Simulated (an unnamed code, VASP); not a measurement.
## Cross-check of PtAu (Au-Pt stack, (111) layers) between VASP and the unnamed code

Aim: how closely do two programs agree when they are given the same cell, functional and k mesh? The structure shown is the end of the unnamed-code relaxation below.

Program: the unnamed code. Level of theory: plane waves, with VASP 6.6.1 beside it; PBEsol. Results are calculated unless marked as measured.

## Step 1: Starting point

The cell holds 2 atoms: 1 Au and 1 Pt. Its edges and angles: a = 2.696 Å, b = 2.696 Å, c = 28.326 Å, α = 90.0°, β = 90.0°, γ = 120.0°. It derives from PtAu. Vacuum lies along c. The height across the vacuum is the one that the program set for its solve, not the one typed.

As a file:

```cif
data_structure
_symmetry_space_group_name_H-M 'P 1'
_symmetry_Int_Tables_number 1
_cell_length_a 2.6956
_cell_length_b 2.6956
_cell_length_c 28.3264
_cell_angle_alpha 90.000
_cell_angle_beta 90.000
_cell_angle_gamma 120.000
_cell_volume 178.25
loop_
_atom_site_label
_atom_site_type_symbol
_atom_site_fract_x
_atom_site_fract_y
_atom_site_fract_z
_atom_site_occupancy
Au1 Au 0.00000 0.00000 0.19035 1
Pt2 Pt 0.33333 0.66667 0.27788 1
```

## Step 2: unnamed code: relaxation, PBEsol

The unnamed code runs on its PAW soft_1 files.

This run makes the geometry at which the two programs are then compared.

File input.yaml:

```yaml
crystal:
  lattice:
    - [2.77186, 0.0, 0.0]
    - [-1.38593, 2.4005, 0.0]
    - [0.0, 0.0, 13.26321]
  atoms:
    - { symbol: Au, position: [0.0, 0.0, 0.41468082] }
    - { symbol: Pt, position: [0.33333333, 0.66666667, 0.58531918] }
  periodic: [true, true, false]
kpoints:
  mp_grid: { grid: [9, 9, 1] }
hamiltonian:
  xc: pbesol
  pseudopotentials: { kind: paw, paw: { folder: soft_1 }, xc_functional: pbe }
scf:
  occupations: { method: gaussian, width: 0.1 }
output:
  forces: true
  stress: true
  eigenvalues: true
relax:
  adjacent_minimum: "off"
  f_tol: 0.05
  max_steps: 80
  cell: { stress_2d_tol: 0.02 }
```

The run is started by

```bash
dft run input.yaml --threads 4 --pin off --max-ram 12288MiB --backend cpu --events-out ev --progress --plain --runs-dir out
```

Numbers of over 12 decimals in the logs are rounded to 6 here.

The program printed:

```text
Warning: crystal.periodic: the lattice vector that does not repeat stood 0.000° off the slab's normal, 13.263 Å along it as the deck builds it. The run solves the slab on a vector along the normal, 28.326 Å long, with every atom where it was (on the deck's vector they left 11.00 Å outside them, and the widest stretch free of ions among them is 2.26 Å). A fractional position that the run reports is one of the run's ce [...]
The last accepted step is kept in <dir> (removed where the run ends without a failure and the disk answers)
crystal.periodic: the lattice vector that does not repeat stood 0.000° off the slab's normal, 13.263 Å along it as the deck builds it. The run solves the slab on a vector along the normal, 28.326 Å long, with every atom where it was (on the deck's vector they left 11.00 Å outside them, and the widest stretch free of ions among them is 2.26 Å). A fractional position that the run reports is one of the run's cell, which [...]
Engine: dft, aarch64-unknown-linux-gnu
Pseudopotentials: kind: paw
Pseudopotential: Au, paw, valence charge 19, recommended cutoff 420 eV (normal), soft_1/Au.paw
Pseudopotential: Pt, paw, valence charge 18, recommended cutoff 420 eV (normal), soft_1/Pt.paw
Functional definition: PBEsol
  exchange = pbesol_x
  correlation = pbesol_c
Crystal: 2 atoms, lattice volume = 188.480 Å³
Basis set: ecut = 420 eV, 3695 PW (Γ), exchange–correlation on 40×40×384 points (8 copies of the dense FFT grid, shifted against one another)
Bands: 23, of which v1, the nominal top of the filled ones, is band 19 counted from 1 (18 counted from 0)
Symmetry: 6 space group operations
Space group: P3m1 (ITA 156), of the structure as read, at distance tolerance 5.7e-5 Å
k-points: 12 of 81 (time reversal used)
Non-local potential: Au, projectors of the file, l = 0: 3, l = 1: 2, l = 2: 2, l = 3: 1
Non-local potential: Pt, projectors of the file, l = 0: 3, l = 1: 2, l = 2: 2, l = 3: 1
PAW form: soft (Blöchl's): semilocal exchange-correlation on the pseudo side does not see the compensation charge
PAW frozen core: Au, regenerated for the run's functional, and the local potential with it (the file was generated under x = pbe(κ = 0.804, μ = 0.219515), c = pbe(β = 0.066725))
PAW frozen core: Pt, regenerated for the run's functional, and the local potential with it (the file was generated under x = pbe(κ = 0.804, μ = 0.219515), c = pbe(β = 0.066725))
PAW one-centre angular grid: Au, 590 points (default); XC on 64 Gauss nodes
PAW one-centre angular grid: Pt, 590 points (default); XC on 64 Gauss nodes
Initial density: superposition of atomic densities (neutral atoms: chi_scale 0, normalization atom)
Initial wavefunctions: pseudopotential atomic-orbital guess
Functional: x = pbesol(κ = 0.804, μ = 0.123457), c = pbesol(β = 0.046)
SCF iter   1: F=—  HF=-25393.671397 eV  |F-HF|=—  |Δ(HF+E_count)|=         —  Δρ=3.31e-2  dr2=3.15e0  ethr=3.10e-3  ⟨swp⟩=12.8  Hψ=2258  notcnv=0
[...]
SCF iter   8: F=-25393.100830 eV  HF=-25393.100830 eV  |F-HF|=6.46e-7  |Δ(HF+E_count)|=   1.68e-6  Δρ=7.68e-6  dr2=6.86e-8  ethr=5.41e-10  ⟨swp⟩=16.4  Hψ=2006  notcnv=0
SCF 2 converged in 8 iterations: F = -25393.100830 eV  dr2 = 6.86e-8
relax step   2: F+E_penalty+E_count = -25393.10083046 eV  Δ(F+E_penalty+E_count) = -1.099e-1 eV  max|allowed force component| = 1.014e-1 eV/Å  Δτ_max = 0.1221 Å  P = -0.591 N/m  Ω = 178.396 Å³  energy of the carried Pulay correction = +7.008e-4 eV  fix = [c, alpha, beta]  reactions: c -0.000 N/m  (8 SCF iters, dr2 threshold 2.00e-7 eV, accepted)
[...]
relax step   3: F+E_penalty+E_count = -25393.10171006 eV  Δ(F+E_penalty+E_count) = -8.796e-4 eV  max|allowed force component| = 1.846e-2 eV/Å  Δτ_max = 0.0121 Å  P = +0.799 N/m  Ω = 177.341 Å³  energy of the carried Pulay correction = +7.763e-4 eV  fix = [c, alpha, beta]  reactions: c +0.000 N/m  (6 SCF iters, dr2 threshold 2.00e-7 eV, accepted)
[...]
relax step   4: F+E_penalty+E_count = -25393.10238792 eV  Δ(F+E_penalty+E_count) = -6.779e-4 eV  max|allowed force component| = 8.773e-4 eV/Å  Δτ_max = 0.0021 Å  P = -0.014 N/m  Ω = 178.253 Å³  energy of the carried Pulay correction = +7.109e-4 eV  fix = [c, alpha, beta]  reactions: c -0.000 N/m  (5 SCF iters, dr2 threshold 2.00e-7 eV, accepted)
[...]
relax step   5: F+E_penalty+E_count = -25393.10154332 eV  Δ(F+E_penalty+E_count) = +8.446e-4 eV  max|allowed force component| = 9.552e-4 eV/Å  Δτ_max = 0.0000 Å  P = -0.002 N/m  Ω = 178.253 Å³  fix = [c, alpha, beta]  reactions: c -0.000 N/m  stress off target by 2.08e-3 N/m on what of the cell is left free  SCF on the basis re-selected at this cell (its energy is not comparable with the rows above)  (8 SCF iters)
basis re-selected at this cell: Δ(F+E_penalty+E_count) = +8.446e-4 eV, ΔP = +0.012 N/m vs the last step (what re-selecting the basis moved, of the pressure what is left beyond the Pulay correction that the steps carried, after the strain that the cell walked since its last selection, with what the two solves' SCF thresholds leave and, on support functions, any second-order correction that the steps lacked; it is no m [...]
SCF converged after 8 iterations
Free energy (F): -25393.101543 eV
Harris-Foulkes:  -25393.101543 eV  (|F-HF|=1.89e-10)
Internal energy: -25393.087935 eV  (E = F + TS)
E sigma→0 (E₀):  -25393.094739 eV
Entropy (-TS):   -0.013608 eV (-6.804 meV/atom)
Fermi energy:    -5.931619 eV
--- Per-component energies (eV) ---
  E_band       = -1340.539812
  E_kinetic    = 1175.009291
  E_local      = -112992.983657  (includes V_loc(G=0)·N_el)
  E_nonlocal   = 309.022342
  E_hartree    = 55708.861973
  E_xc         = -443.845103
  E_vxc        = -530.189360  (∫ρ·V_xc dr)
  E_paw        = -18936.683706  (= ΣΔE_a)
  E_vpaw       = -719.125121  (= ΣTr[D̂ρ^β])
  E_aug_tail   = 0.002693  (compensation charges beyond the density's cutoff)
  E_ewald      = 49786.931673
  E_core_change = 0.596558  (= ΣΔE_core)
  E_smearing   = -0.013608  (= −TS)
  E_closure    = -0.000000  (closes the sum)
  Σ components = -25393.101543   (vs F -25393.101543, Δ=0.00e0)
--- Forces (eV/Å), atoms counted from 1 ---
  atom   1  Au     0.00000000     0.00000000    -0.00095509
  atom   2  Pt     0.00000000    -0.00000000     0.00095531
  max |Σ_I F_I| component: 2.25e-7 eV/Å
--- 2D stress c σ (N/m, compression-positive) ---
       -0.002083       0.000000       0.000000
        0.000000      -0.002083       0.000000
        0.000000       0.000000      -0.000000
  P = ½ c Tr σ = -0.0021 N/m
--- Band table (eV; the first three rows and the last of 12) ---
  k-point 0: bands = [... 15 lower, -7.6842, -7.6842, -7.6100, -5.8684, -5.8684, -5.2145, -0.4642, 0.0805]
  k-point 1: bands = [... 15 lower, -8.4561, -7.7384, -7.2239, -6.5503, -5.9381, -3.8929, -0.1479, 0.4242]
  k-point 2: bands = [... 15 lower, -8.1559, -7.8026, -7.2516, -6.1117, -6.1080, -2.0589, 0.7785, 1.4484]
  k-point 11: bands = [... 15 lower, -7.9514, -7.3587, -6.4100, -0.6815, 0.0035, 1.2990, 2.3378, 2.7278]
--- Relaxed structure (4 steps of the walk, 4 accepted, 1 SCFs on fresh bases) ---
  F+E_penalty+E_count = -25393.10154332 eV   max|allowed force component| = 9.552e-4 eV/Å   (the final SCF, on the basis selected at the relaxed cell)
  cell:  # Å, volume = 178.2534 Å³
    - [2.695614, 0, 0]
    - [-1.347807, 2.334470, 0]
    - [0, 0, 28.326425]
  atoms:
    - { symbol: Au, position: [-1.850371700815423e-17, 1.8503717008154222e-17, 0.190352] }
    - { symbol: Pt, position: [0.333333, 0.666667, 0.277875] }
```

Wall time 7.8 s (4 threads of Arm Neoverse V2, shared host); peak memory 0.48 GiB.

The column dr2 measures how far the density is from self-consistency, as an energy; F and HF (Harris–Foulkes) agree once it is small.

## Step 3: VASP: single point, PBEsol

The same cell, functional, mesh and smearing now go to VASP, with its own data sets.

Lines of VASP's logs that name or quote its potential files are left out.

File INCAR:

```
ALGO = Normal ; DIPOL = 0.5 0.5 0.234
EDIFF = 1E-6 ; ENCUT = 520
GGA = PS ; IDIPOL = 3
ISIF = 2 ; ISMEAR = 0
LASPH = T ; LCHARG = T
LDIPOL = T ; LELF = T
LREAL = F ; LVACPOTAV = T
LVHAR = T ; LWAVE = F
NBANDS = 18 ; NELM = 100
PREC = Accurate ; SIGMA = 0.1
```

File POSCAR:

```
PtAu
1.0
    2.6956140744      0.0000000000      0.0000000000
   -1.3478070372      2.3344702672      0.0000000000
    0.0000000000      0.0000000000     28.3264248055
Au Pt
1 1
Direct
    0.0000000000      0.0000000000      0.1903522606
    0.3333333333      0.6666666667      0.2778752016
```

File KPOINTS:

```
k-points
0
Gamma
  9 9 1
```

PAW data sets: Au and Pt (PBE family, release 64).

The run is started by

```bash
mpirun -np 1 vasp_std > vasp.out
```

The program printed:

```text
[banner, memory and clock lines left out]
POSCAR found type information on POSCAR AuPt
 POSCAR found :  2 types and       2 ions
|                                                                             |
|                                                                             |
|     You enforced a specific xc type in the INCAR file but a different       |
|     [... a line on the potential file left out ...]
|     I HOPE YOU KNOW WHAT YOU ARE DOING!                                     |
|                                                                             |

 LDA part: xc-table for (Slater+PW92), standard interpolation
 POSCAR, INCAR and KPOINTS ok, starting setup
 FFT: planning ... GRIDC
 FFT: planning ... GRID_SOFT
 FFT: planning ... GRID
 WAVECAR not read
 entering main loop
N       E                     dE             d eps       ncg     rms          rms(c)
DAV:   1     0.130834361443E+03    0.13083E+03   -0.77302E+03   440   0.872E+02
DAV:   2    -0.544854099879E+01   -0.13628E+03   -0.12692E+03   584   0.177E+02
DAV:   3    -0.105121172821E+02   -0.50636E+01   -0.49658E+01   528   0.390E+01
DAV:   4    -0.105698602945E+02   -0.57743E-01   -0.56262E-01   562   0.415E+00
DAV:   5    -0.105707926789E+02   -0.93238E-03   -0.93222E-03   558   0.473E-01    0.138E+01
DAV:   6    -0.102855912207E+02    0.28520E+00   -0.74344E+00   470   0.237E+01    0.117E+01
DAV:   7    -0.103349540273E+02   -0.49363E-01   -0.97565E+00   552   0.221E+01    0.763E+00
DAV:   8    -0.980345219552E+01    0.53150E+00   -0.34607E+00   530   0.183E+01    0.220E+00
DAV:   9    -0.979409046839E+01    0.93617E-02   -0.17407E-01   510   0.299E+00    0.123E+00
DAV:  10    -0.976784295658E+01    0.26248E-01   -0.14027E-01   474   0.276E+00    0.230E-01
DAV:  11    -0.976782935866E+01    0.13598E-04   -0.99678E-03   498   0.743E-01    0.131E-01
DAV:  12    -0.976790066293E+01   -0.71304E-04   -0.33578E-04   510   0.119E-01    0.924E-02
DAV:  13    -0.976770552965E+01    0.19513E-03   -0.16782E-03   488   0.340E-01    0.444E-02
DAV:  14    -0.976771160873E+01   -0.60791E-05   -0.51207E-05   488   0.509E-02    0.145E-02
DAV:  15    -0.976771274749E+01   -0.11388E-05   -0.91023E-06   526   0.252E-02    0.600E-03
DAV:  16    -0.976771515113E+01   -0.24036E-05   -0.22010E-06   386   0.111E-02    0.249E-03
DAV:  17    -0.976772283193E+01   -0.76808E-05   -0.16812E-06   384   0.913E-03    0.223E-03
DAV:  18    -0.976772472793E+01   -0.18960E-05   -0.11040E-07   398   0.231E-03    0.181E-03
DAV:  19    -0.976772952952E+01   -0.48016E-05   -0.57841E-07   384   0.387E-03    0.103E-03
DAV:  20    -0.976773121751E+01   -0.16880E-05   -0.15970E-07   396   0.301E-03    0.321E-04
DAV:  21    -0.976773214202E+01   -0.92451E-06   -0.25727E-08   392   0.748E-04
   1 F= -.97677321E+01 E0= -.97608951E+01  d E =-.136741E-01
[... lines that VASP prints between these steps are left out, but for these:]
|                                                                             |
|           W    W    AA    RRRRR   N    N  II  N    N   GGGG   !!!           |
|           W    W   A  A   R    R  NN   N  II  NN   N  G    G  !!!           |
|           W    W  A    A  R    R  N N  N  II  N N  N  G       !!!           |
|           W WW W  AAAAAA  RRRRR   N  N N  II  N  N N  G  GGG   !            |
|           WW  WW  A    A  R   R   N   NN  II  N   NN  G    G                |
|           W    W  A    A  R    R  N    N  II  N    N   GGGG   !!!           |
|                                                                             |
|     Did not find any points to average over, which means that no vacuum     |
|     field-free region was found. Please increase the size of  your cell     |
|     in the dimension of the dipole correction to obtain accurate            |
|     workfunction values.                                                    |
|                                                                             |
```

From OUTCAR (step 3):

```text
 ion  position               nearest neighbor table
   1  0.000  0.000  0.190-   2 2.93   2 2.93   2 2.93
   2  0.333  0.667  0.278-   1 2.93   1 2.93   1 2.93

----------------------------------------------------------------------------------------

  volume of cell :     178.2534

  direct lattice vectors                    reciprocal lattice vectors
     2.695614074  0.000000000  0.000000000     0.370972985  0.214181353  0.000000000
    -1.347807037  2.334470267  0.000000000     0.000000000  0.428362706  0.000000000
     0.000000000  0.000000000 28.326424806     0.000000000  0.000000000  0.035302726

 Following reciprocal coordinates:
            Coordinates               Weight
  0.000000  0.000000  0.000000      1.000000
  0.111111  0.000000  0.000000      6.000000
  0.222222  0.000000  0.000000      6.000000
  0.333333 -0.000000  0.000000      6.000000
  0.444444  0.000000  0.000000      6.000000
  0.111111  0.111111  0.000000      6.000000
  0.222222  0.111111  0.000000     12.000000
  0.333333  0.111111  0.000000     12.000000
  0.444444  0.111111  0.000000      6.000000
  0.222222  0.222222  0.000000      6.000000
  0.333333  0.222222  0.000000     12.000000
  0.333333  0.333333  0.000000      2.000000
   k-points           NKPTS =     12   k-points in BZ     NKDIM =     12   number of bands    NBANDS=     18
   number of dos      NEDOS =    301   number of ions     NIONS =      2
   total plane-waves  NPLWV =  86400
   dimension x,y,z NGX =    20 NGY =   20 NGZ =  216
   dimension x,y,z NGXF=    40 NGYF=   40 NGZF=  432
   ions per type =               1   1
   NGX,Y,Z   is equivalent  to a cutoff of  12.33, 12.33, 12.68 a.u.
   NGXF,Y,Z  is equivalent  to a cutoff of  24.67, 24.67, 25.35 a.u.
 SYSTEM =  unknown system
   PREC   = accura    normal or accurate (medium, high low for compatibility)
   ISTART =      0    job   : 0-new  1-cont  2-samecut
   ICHARG =      2    charge: 1-file 2-atom 10-const
   ISPIN  =      1    spin polarized calculation?
   LNONCOLLINEAR =      F non collinear calculations
[...]
15       2.7250      0.00000
     16       3.0248      0.00000
     17       3.2757      0.00000
     18       4.0513      0.00000

 k-point     2 :       0.1111    0.0000    0.0000
  band No.  band energies     occupation
      1     -11.4124      2.00000
      2     -10.0180      2.00000
      3      -7.5208      2.00000
      4      -7.2463      2.00000
      5      -6.9631      2.00000
      6      -6.3069      2.00000
      7      -5.6736      2.00000
      8      -5.6687      2.00000
      9      -4.9520      2.00000
     10      -4.4277      2.00000
     11      -3.7571      2.00000
     12      -3.1470      0.98574
     13      -1.0967      0.00000
     14       2.6340      0.00000
     15       3.0605      0.00000
     16       3.3809      0.00000
     17       3.5986      0.00000
     18       4.4088      0.00000

 k-point     3 :       0.2222    0.0000    0.0000
  band No.  band energies     occupation
      1     -10.2832      2.00000
      2      -9.0976      2.00000
      3      -7.6829      2.00000
      4      -7.2959      2.00000
      5      -6.7489      2.00000
      6      -6.0670      2.00000
      7      -6.0554      2.00000
      8      -5.3681      2.00000
      9      -5.0057      2.00000
     10      -4.4701      2.00000
     11      -3.3203      1.98504
     12      -3.3139      1.98086
     13       0.7377      0.00000
     14       3.5659      0.00000
     15       4.0696      0.00000
     16       4.4373      0.00000
     17       4.5727      0.00000
     18       5.4668      0.00000

 k-point     4 :       0.3333   -0.0000    0.0000
  band No.  band energies     occupation
      1      -9.7844      2.00000
      2      -8.9773      2.00000
      3      -8.0611      2.00000
      4      -7.0557      2.00000
      5      -6.0785      2.00000
      6      -5.5891      2.00000
      7      -5.3207      2.00000
      8      -4.8263      2.00000
      9      -4.5413      2.00000
     10      -3.5150      2.00000
     11      -3.1422      0.93224
     12      -2.4517      0.00000
     13       2.7020      0.00000
     14       5.0513      0.00000
     15       5.7504      0.00000
     16       6.1334      0.00000
     17       6.2080      0.00000
     18       6.9295      0.00000

------------------------ aborting loop because EDIFF is reached ----------------------------------------

  FORCE on cell =-STRESS in cart. coord.  units (eV):
  Direction    XX          YY          ZZ          XY          YZ          ZX
  --------------------------------------------------------------------------------------
  augment   117.31606   117.31605   124.42081    -0.00001     0.00000    -0.00000
  -------------------------------------------------------------------------------------
  Total       -0.0587366     -0.0587366     -0.0614211      0.0000000      0.0000000      0.0000000
  in kB       -0.5279363     -0.5279363     -0.5520656      0.0000000      0.0000000      0.0000000
  external PRESSURE =      -0.5359794 kB  Pullay stress =       0.0000000 kB

 VOLUME and BASIS-vectors are now :
 -----------------------------------------------------------------------------
  energy-cutoff  :      520.00
  volume of cell :      178.25
      direct lattice vectors                 reciprocal lattice vectors
     2.695614074  0.000000000  0.000000000     0.370972985  0.214181353  0.000000000
    -1.347807037  2.334470267  0.000000000     0.000000000  0.428362706  0.000000000
     0.000000000  0.000000000 28.326424806     0.000000000  0.000000000  0.035302726

 POSITION                                       TOTAL-FORCE (eV/Angst)
 -----------------------------------------------------------------------------------
      0.00000      0.00000      5.39200        -0.000000     -0.000000      0.014038
     -0.00000      1.55631      7.87121         0.000000      0.000000     -0.014038
 -----------------------------------------------------------------------------------
    total drift:                                0.000000     -0.000000      0.000246

  FREE ENERGIE OF THE ION-ELECTRON SYSTEM (eV)
  ---------------------------------------------------
  free  energy   TOTEN  =        -9.7677321420 eV

  energy  without entropy=       -9.7540579951  energy(sigma->0) =       -9.76089507

 vacuum level on the upper side and lower side of the slab         2.995         2.591

[... 8 further parts left out ...]
```

The run ends at a pressure of -0.05 GPa, with forces up to 0.014 eV/Å.

## Step 4: Comparison

Known differences besides the potentials themselves: the unnamed code cuts the interaction across the vacuum, VASP repeats the sheet with a dipole correction (LDIPOL); the data sets hold 37 valence electrons in the unnamed code (on its PAW soft_1 files) and 21 in VASP; the cutoff is 420 eV in the unnamed code and 520 eV in VASP; the unnamed code makes its cores anew for this functional, VASP keeps those of its PBE data sets. Total energies have different zeros and are not compared.

The largest component of a force difference here is 15 meV/Å. Where the cell holds vacuum, a pressure given here is an average over it and none of the material.

## Step 5: Summary of results

```yaml
r_m_s_force_difference_single_point_pbesol: 8.7 meV/Å
```

**Reading.** The r.m.s. force difference is 8.7 meV/Å (single point, PBEsol), within the 12 meV/Å picked in this series as the mark of a large difference. The data sets hold unlike numbers of valence electrons (37 in the unnamed code and 21 in VASP), so part of the differences may come from the potentials. How closely two codes agree says nothing of how well the functional describes the real material.

[Lines on the potential files, build, host, timing and source positions are cut from VASP's logs without a mark.]

[Logs are printed without paths, hosts, clocks, repeated set-up lines and the standing remarks that a program may print on its own settings, such as how far it seeks lower states.]

[Hosts, paths, dates, database ids (printed as entryN), source tags and the programs' standing remarks are cut or masked in the printed files.]

[VASP runs that did not converge can be left out without a line of their own.]
